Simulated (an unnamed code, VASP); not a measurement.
## TiSeS (1T-TiSSe, 1 layer): VASP beside the unnamed code

Wanted: the spread between two codes on one cell, functional and k mesh. Of the first pair: The structure shown is the start of the unnamed-code relaxation below; VASP solves that cell, so the two are compared at the walk's first step.

Main program and level: unnamed code; plane waves, with VASP 6.6.1 beside it; PBE.

### Step 1. The structure

The cell holds 3 atoms: 1 Se, 1 Ti and 1 S. Its edges and angles: a = 3.475 Å, b = 3.475 Å, c = 25.255 Å, α = 90.0°, β = 90.0°, γ = 120.0°. Vacuum lies along c.

Coordinates:

```cif
data_structure
_symmetry_space_group_name_H-M 'P 1'
_symmetry_Int_Tables_number 1
_cell_length_a 3.4750
_cell_length_b 3.4750
_cell_length_c 25.2548
_cell_angle_alpha 90.000
_cell_angle_beta 90.000
_cell_angle_gamma 120.000
_cell_volume 264.11
loop_
_atom_site_label
_atom_site_type_symbol
_atom_site_fract_x
_atom_site_fract_y
_atom_site_fract_z
_atom_site_occupancy
Se1 Se 0.66667 0.33333 0.43556 1
Ti2 Ti 0.00000 0.00000 0.50472 1
S3 S 0.33333 0.66667 0.56444 1
```

### Step 2. The unnamed code: relaxation, PBE

The unnamed code runs on its default PAW (the set named soft_2) files.

The two programs are compared at the cell with which this relaxation starts, whose forces are those of its first step.

File input.yaml:

```yaml
crystal:
  lattice:
    - [3.475, 0.0, 0.0]
    - [-1.7375, 3.0094382782, 0.0]
    - [0.0, 0.0, 25.2548114502]
  atoms:
    - { symbol: Se, position: [0.6666666667, 0.3333333333, 0.4355605672] }
    - { symbol: Ti, position: [0.0, 0.0, 0.5047171734] }
    - { symbol: S, position: [0.3333333333, 0.6666666667, 0.5644394328] }
kpoints:
  mp_grid: { grid: [12, 12, 1] }
hamiltonian:
  xc: pbe
scf:
  occupations: { method: fermi_dirac, width: 0.05 }
  convergence: { dr2_threshold: 1.0e-08 }
efield:
  axis: 3
  dipole_correction: true
  ramp_position: 0.97
  ramp_width: 0.04
relax:
  f_tol: 0.01
  cell: { fix: [c, alpha, beta] }
output:
  write_potential: true
  write_density: true
  volumetric_format: npy
```

Launch:

```sh
dft run input.yaml --threads 4 --pin off --max-ram 8192MiB --backend cpu --events-out ev --progress --plain --runs-dir out
```

Numbers of over 12 decimals in the logs are rounded to 6 here.

Output:

```text
Warning: relax.cell: scf.convergence.dr2_threshold = 1e-8 eV is looser than the 3e-10 eV advised for a relaxation that steers and ends on the stress (1e-10 eV for each atom of the cell: 3). What an SCF threshold leaves in a stress goes as its square root, and in the free energy as the threshold itself, and one threshold admits the most on a small cell: [figures from the program's tests cut] Set scf.convergence.dr2_threshold to 3e-10 eV or tighter. The threshold is an SCF's pass mark: one that does not reach it within its budget of iterations ends unconverged, or closes short of it on a stop that the run arms, and scf.convergence.dr2_threshold's page says what that costs each kind of run
Engine: dft, aarch64-unknown-linux-gnu
Pseudopotentials: kind: paw
Pseudopotential: Se, paw, valence charge 16, recommended cutoff 420 eV (normal), Se.paw
Pseudopotential: Ti, paw, valence charge 12, recommended cutoff 420 eV (normal), Ti.paw
Pseudopotential: S, paw, valence charge 6, recommended cutoff 420 eV (normal), S.paw
Functional definition: PBE
  parameter kappa = 0.804
  parameter beta = 0.066725
  exchange = pbe_x(kappa = kappa, mu = beta*pi^2/3)
  correlation = pbe_c(beta = beta)
Crystal: 3 atoms, lattice volume = 264.110 Å³
Basis set: ecut = 420 eV, 5143 PW (Γ), exchange–correlation on 48×48×360 points (8 copies of the dense FFT grid, shifted against one another)
Bands: 21, of which v1, the nominal top of the filled ones, is band 17 counted from 1 (16 counted from 0)
Symmetry: 6 space group operations
Space group: P3m1 (ITA 156), of the structure as read, at distance tolerance 6.4e-5 Å
k-points: 19 of 144 (time reversal used)
Non-local potential: Se, projectors of the file, l = 0: 2, l = 1: 2, l = 2: 3, l = 3: 1
Non-local potential: Ti, projectors of the file, l = 0: 3, l = 1: 2, l = 2: 3, l = 3: 1
Non-local potential: S, projectors of the file, l = 0: 2, l = 1: 2, l = 2: 2
PAW form: soft (Blöchl's): semilocal exchange-correlation on the pseudo side does not see the compensation charge
PAW one-centre angular grid: Se, 590 points (default); XC on 64 Gauss nodes
PAW one-centre angular grid: Ti, 590 points (default); XC on 64 Gauss nodes
PAW one-centre angular grid: S, 110 points (default); XC on 64 Gauss nodes
Initial density: superposition of atomic densities (neutral atoms: chi_scale 0, normalization atom), corrected by the library's trained network
Initial wavefunctions: pseudopotential atomic-orbital guess
Functional: x = pbe(κ = 0.804, μ = 0.219515), c = pbe(β = 0.066725)
SCF iter   1: F=—  HF=-8874.259804 eV  |F-HF|=—  |Δ(HF+E_count)|=         —  Δρ=2.08e-3  dr2=1.31e-1  ethr=1.77e-3  p=-0.045 e·Å  D=-3.11e-2 V/Å  ΔV_dip=0.78 eV  dr2_dipole=2.79e-2  V_vac-E_F(+/−)=6.02/5.23 eV  ⟨swp⟩=7.8  Hψ=2114  notcnv=0
efield: sawtooth ramp at fractional position 0.9700 (set: `efield.ramp_position`, or a place that a band, a saddle search or an elastic batch's reference lends), width 0.0400; the density the first Hamiltonian is built on has a dipole p = -0.045 e·Å; the dipole correction subtracts the counter field D = -3.11e-2 V/Å, which shifts the + side's vacuum level by +0.78 eV against the − side's; the planar-averaged density in the ramp window peaks in size at 6.6e-6 e/Å³
preconditioner: auto → LDOS  [metal: Δε(μ)=0.048 eV  Ē_g=6.467 eV  σ=0.050 eV  W_gap=0.23  n_scr=14 (ndim 8)  ℏωp=9.1 eV  f_vac=0.726  D(μ)=1.10/eV (n_scr^D=6)  β→1.0]
SCF iter   2: F=—  HF=-8874.269477 eV  |F-HF|=—  |Δ(HF+E_count)|=   9.67e-3  Δρ=3.01e-3  dr2=2.20e-1  ethr=3.85e-4  p=0.011 e·Å  D=7.52e-3 V/Å  ΔV_dip=-0.19 eV  dr2_dipole=4.51e-2  V_vac-E_F(+/−)=5.56/5.75 eV  ⟨swp⟩=2.5  Hψ=676  notcnv=0
SCF iter   3: F=—  HF=-8874.251462 eV  |F-HF|=—  |Δ(HF+E_count)|=   1.80e-2  Δρ=9.98e-4  dr2=2.28e-2  ethr=3.85e-4  p=-0.011 e·Å  D=-7.34e-3 V/Å  ΔV_dip=0.19 eV  dr2_dipole=4.92e-3  V_vac-E_F(+/−)=5.66/5.48 eV  ⟨swp⟩=2.0  Hψ=520  notcnv=0
SCF iter   4: F=—  HF=-8874.249468 eV  |F-HF|=—  |Δ(HF+E_count)|=   1.99e-3  Δρ=1.76e-4  dr2=1.55e-4  ethr=6.70e-5  p=-0.021 e·Å  D=-1.46e-2 V/Å  ΔV_dip=0.37 eV  dr2_dipole=5.62e-6  V_vac-E_F(+/−)=5.74/5.38 eV  ⟨swp⟩=2.0  Hψ=463  notcnv=0
SCF iter   5: F=—  HF=-8874.249566 eV  |F-HF|=—  |Δ(HF+E_count)|=   9.86e-5  Δρ=3.63e-5  dr2=2.08e-6  ethr=4.56e-7  p=-0.020 e·Å  D=-1.40e-2 V/Å  ΔV_dip=0.35 eV  dr2_dipole=1.56e-8  V_vac-E_F(+/−)=5.73/5.37 eV  ⟨swp⟩=2.0  Hψ=550  notcnv=0
SCF iter   6: F=—  HF=-8874.249532 eV  |F-HF|=—  |Δ(HF+E_count)|=   3.41e-5  Δρ=1.20e-5  dr2=5.94e-7  ethr=6.13e-9  p=-0.021 e·Å  D=-1.41e-2 V/Å  ΔV_dip=0.36 eV  dr2_dipole=5.32e-9  V_vac-E_F(+/−)=5.73/5.37 eV  ⟨swp⟩=2.2  Hψ=711  notcnv=0
[...]
SCF iter   5: F=—  HF=-8874.468151 eV  |F-HF|=—  |Δ(HF+E_count)|=   1.43e-5  Δρ=6.65e-6  dr2=4.25e-7  ethr=1.06e-8  p=-0.003 e·Å  D=-2.28e-3 V/Å  ΔV_dip=0.06 eV  dr2_dipole=5.79e-8  V_vac-E_F(+/−)=5.49/5.44 eV  ⟨swp⟩=2.0  Hψ=474  notcnv=0
SCF iter   6: F=-8874.468151 eV  HF=-8874.468151 eV  |F-HF|=3.82e-8  |Δ(HF+E_count)|=   3.70e-8  Δρ=1.62e-6  dr2=6.70e-9  ethr=2.94e-11  p=-0.003 e·Å  D=-2.30e-3 V/Å  ΔV_dip=0.06 eV  dr2_dipole=7.14e-10  V_vac-E_F(+/−)=5.49/5.44 eV  ⟨swp⟩=8.5  Hψ=2798  notcnv=0
SCF 5 converged in 6 iterations: F = -8874.468151 eV  dr2 = 6.70e-9
relax step   5: F+E_penalty+E_count = -8874.46815090 eV  Δ(F+E_penalty+E_count) = -1.667e-4 eV  max|allowed force component| = 1.307e-3 eV/Å  Δτ_max = 0.0037 Å  P = +0.004 GPa  Ω = 264.422 Å³  energy of the carried Pulay correction = -4.276e-6 eV  fix = [c, alpha, beta]  reactions: c +0.001 GPa  (6 SCF iters, accepted)
Initial wavefunctions: pseudopotential atomic-orbital guess (no wavefunctions were taken with the density)
iter 1 solved again at ethr=1.44e-7 eV; its pass at ethr=3.10e-3 eV (dr2=4.91e-5 eV) is discarded
SCF iter   1: F=—  HF=-8874.467656 eV  |F-HF|=—  |Δ(HF+E_count)|=         —  Δρ=3.46e-5  dr2=7.93e-8  ethr=1.44e-7  p=-0.003 e·Å  D=-2.30e-3 V/Å  ΔV_dip=0.06 eV  dr2_dipole=4.43e-10  V_vac-E_F(+/−)=5.49/5.44 eV  ⟨swp⟩=4.0  Hψ=3330  notcnv=0
efield: sawtooth ramp at fractional position 0.9700 (set: `efield.ramp_position`, or a place that a band, a saddle search or an elastic batch's reference lends), width 0.0400; the density the first Hamiltonian is built on has a dipole p = -0.003 e·Å; the dipole correction subtracts the counter field D = -2.30e-3 V/Å, which shifts the + side's vacuum level by +0.06 eV against the − side's; the planar-averaged density in the ramp window peaks in size at 4.2e-6 e/Å³
preconditioner: auto → LDOS  [insulator: Δε(μ)=0.189 eV  Ē_g=6.814 eV  σ=0.050 eV  W_gap=0.63  n_scr=14 (ndim 8)  ℏωp=9.1 eV  f_vac=0.738  D(μ)=0.56/eV (n_scr^D=4)  ε∞_Penn≈2.8  β→1.0]
SCF iter   2: F=—  HF=-8874.468157 eV  |F-HF|=—  |Δ(HF+E_count)|=   5.00e-4  Δρ=4.32e-6  dr2=1.64e-7  ethr=2.33e-10  p=-0.003 e·Å  D=-2.32e-3 V/Å  ΔV_dip=0.06 eV  dr2_dipole=8.22e-9  V_vac-E_F(+/−)=5.49/5.44 eV  ⟨swp⟩=3.4  Hψ=890  notcnv=0
SCF iter   3: F=—  HF=-8874.468157 eV  |F-HF|=—  |Δ(HF+E_count)|=   1.98e-8  Δρ=6.27e-6  dr2=3.88e-7  ethr=2.33e-10  p=-0.003 e·Å  D=-2.29e-3 V/Å  ΔV_dip=0.06 eV  dr2_dipole=3.53e-8  V_vac-E_F(+/−)=5.49/5.44 eV  ⟨swp⟩=2.1  Hψ=542  notcnv=0  recentre
SCF iter   4: F=-8874.468157 eV  HF=-8874.468156 eV  |F-HF|=7.16e-7  |Δ(HF+E_count)|=   7.46e-7  Δρ=4.85e-7  dr2=2.87e-9  ethr=2.94e-11  p=-0.003 e·Å  D=-2.31e-3 V/Å  ΔV_dip=0.06 eV  dr2_dipole=5.04e-10  V_vac-E_F(+/−)=5.49/5.44 eV  ⟨swp⟩=9.8  Hψ=3003  notcnv=0
SCF 6 converged in 4 iterations: F = -8874.468157 eV  dr2 = 2.87e-9
relax step   6: F+E_penalty+E_count = -8874.46815677 eV  Δ(F+E_penalty+E_count) = -5.876e-6 eV  max|allowed force component| = 1.326e-3 eV/Å  Δτ_max = 0.0000 Å  P = +0.004 GPa  Ω = 264.422 Å³  fix = [c, alpha, beta]  reactions: c +0.002 GPa  stress off target by 4.84e-3 GPa on what of the cell is left free  SCF on the basis re-selected at this cell (its energy is not comparable with the rows above)  (4 SCF iters)
basis re-selected at this cell: Δ(F+E_penalty+E_count) = -5.876e-6 eV, ΔP = +0.000 GPa vs the last step (what re-selecting the basis moved, of the pressure what is left beyond the Pulay correction that the steps carried, after the strain that the cell walked since its last selection, with what the two solves' SCF thresholds leave and, on support functions, any second-order correction that the steps lacked; it is no m [...]
WARN: The input density's exchange-correlation potential varies sharply where the density is thin. Do not read a vacuum level from v_tot or v_xc, or from such a field of the output density. On a cell that repeats whose density bears no net charge and no dipole along the vacuum's axis use v_es (v_loc + v_h of the components); under efield.dipole_correction with no amplitude use v_es + v_field, which holds any external [...]
SCF converged after 4 iterations
Free energy (F): -8874.468157 eV
Harris-Foulkes:  -8874.468156 eV  (|F-HF|=7.16e-7)
Internal energy: -8874.463302 eV  (E = F + TS)
E sigma→0 (E₀):  -8874.465729 eV
Entropy (-TS):   -0.004855 eV (-1.618 meV/atom)
Fermi energy:    -2.153639 eV
Dipole field:    D = -0.002282 V/Å  (p = -0.003335 e·Å, saw-weighted, corrected)
Work function:   Φ+ = 5.4943 eV   Φ− = 5.4366 eV
Levels:          The Fermi level and band energies are counted from a zero that moves with the ramp; work functions are not
--- Per-component energies (eV) ---
  E_band       = -947.059545
  E_kinetic    = 496.633205
  E_local      = -32517.649759  (includes V_loc(G=0)·N_el)
  E_nonlocal   = -561.148248
  E_hartree    = 15949.036938
  E_xc         = -299.312366
  E_vxc        = -308.180894  (∫ρ·V_xc dr)
  E_paw        = -3557.912670  (= ΣΔE_a)
  E_vpaw       = 45.225788  (= ΣTr[D̂ρ^β])
  E_aug_tail   = -0.000483  (compensation charges beyond the density's cutoff)
  E_efield     = 0.000004  (sawtooth field / dipole correction)
  E_vefield    = -0.010887  (∫n·V_field dr)
  E_ewald      = 11615.890079
  E_smearing   = -0.004855  (= −TS)
  E_closure    = -0.000000  (closes the sum)
  Σ components = -8874.468157   (vs F -8874.468157, Δ=0.00e0)
--- Forces (eV/Å), atoms counted from 1 ---
  atom   1  Se     0.00000000     0.00000000    -0.00133339
  atom   2  Ti     0.00000000    -0.00000000     0.00084525
  atom   3  S      0.00000000    -0.00000000     0.00046545
  max |Σ_I F_I| component: 2.27e-5 eV/Å
--- Stress (GPa, compression-positive) ---
        0.004843      -0.000000       0.000000
        0.000000       0.004843      -0.000000
        0.000000      -0.000000       0.001731
  P = ⅓ Tr σ = 0.0038 GPa (0.038 kbar)
--- Band table (eV; the first three rows and the last of 19) ---
  k-point 0: bands = [... 13 lower, -4.8668, -3.6876, -1.8184, -1.8184, -1.7369, -1.7369, -1.1486, 1.3646]
  k-point 1: bands = [... 13 lower, -4.8469, -3.4956, -2.6116, -2.3052, -1.5603, -1.2741, -0.9353, 1.0214]
  k-point 2: bands = [... 13 lower, -4.8042, -3.8056, -3.2100, -2.7632, -1.6435, -0.9034, -0.7137, 0.5681]
  k-point 18: bands = [... 13 lower, -6.1203, -4.8834, -4.5927, -4.4637, -1.0862, -0.7852, -0.6406, 0.6860]
--- Relaxed structure (5 steps of the walk, 5 accepted, 1 SCFs on fresh bases) ---
  F+E_penalty+E_count = -8874.46815677 eV   max|allowed force component| = 1.326e-3 eV/Å   (the final SCF, on the basis selected at the relaxed cell)
  cell:  # Å, volume = 264.4221 Å³
    - [3.477055, 0, 0]
    - [-1.738527, 3.011218, 0]
    - [0, 0, 25.2548114502]
  atoms:
    - { symbol: Se, position: [0.666667, 0.333333, 0.441046] }
    - { symbol: Ti, position: [6.109170024315497e-19, 0, 0.505373] }
    - { symbol: S, position: [0.333333, 0.666667, 0.558298] }
```

It took 12 s on 4 threads of Arm Neoverse V2, shared host; peak memory 0.58 GiB.

The column dr2 measures how far the density is from self-consistency, as an energy; F and HF (Harris–Foulkes) agree once it is small.

(Part 1 of 2 ends here.)

[Lines on the potential files, build, host, timing and source positions are cut from VASP's logs without a mark.]

[Logs are printed without paths, hosts, clocks, repeated set-up lines and the standing remarks that a program may print on its own settings, such as how far it seeks lower states.]

[Hosts, paths, dates, database ids (printed as entryN), source tags and the programs' standing remarks are cut or masked in the printed files.]

[VASP runs that did not converge can be left out without a line of their own.]
